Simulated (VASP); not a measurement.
Band gaps of SrF₂ (fluorite) from VASP (PAW), without and with spin-orbit coupling. Semilocal levels are at their own relaxed cell, hybrids and mBJ at PBE's; 0.00 means no gap at that level.

The cell of the PBEsol run:

Space group Fm-3m (No. 225); a = b = c = 5.766 Å, α = β = γ = 90.00°

```csv
atom,site,symmetry,x,y,z
Sr,4a,m-3m,0.0000,0.0000,0.0000
F,8c,-43m,0.2500,0.2500,0.2500
```
(The calculation used a cell of 3 atoms; values per cell refer to that cell.)

```tsv
level	gap without SOC (eV)	gap with SOC (eV)	shift (eV)
PBEsol	6.85	…	…
r2SCAN	7.57	…	…
```

Task: Fill in the missing entries.

Result: 
- r2SCAN, gap with SOC (eV): 7.57
- r2SCAN, shift (eV): 0.00
- PBEsol, gap with SOC (eV): 6.84
- PBEsol, shift (eV): 0.00 (from the unrounded gaps, 6.846 and 6.844)

Only levels that ran to the end are used. Left out are those held back, those with too coarse a band path, GW runs whose mesh misses a band edge, hybrids' fits of cells that aren't cubic and levels without matching references; a question may draw on a part of the rest.

The compound is SrF2 in the fluorite structure.
